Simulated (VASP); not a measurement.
A 63-atom supercell of ZnSe (zinc blende) holds Se vacancy in charge state +0. It is relaxed twice, with the total moment held at 0 and at 2 μB. All values below come from PBE GGA, VASP's PBE PAW potentials (set 64) (plane waves; VASP). Numerical set-up: PREC = Normal, LREAL = Auto, ISYM = 0, EDIFF = 1E-5, 400 eV cut-off, 1×1×1 Γ-centred mesh, Gaussian smearing of 0.050 eV, potentials Zn Se.

The supercell is sampled at Γ alone, which is coarse: total energies, pressure and levels can be off, energies of defects by several tenths of an eV.

### Question
Which spin state lies lower, and by how much?

### Answer
The state with 0 μB lies lower, by 0.87 eV.

The cell is a supercell with a defect, built from ZnSe (zinc blende).
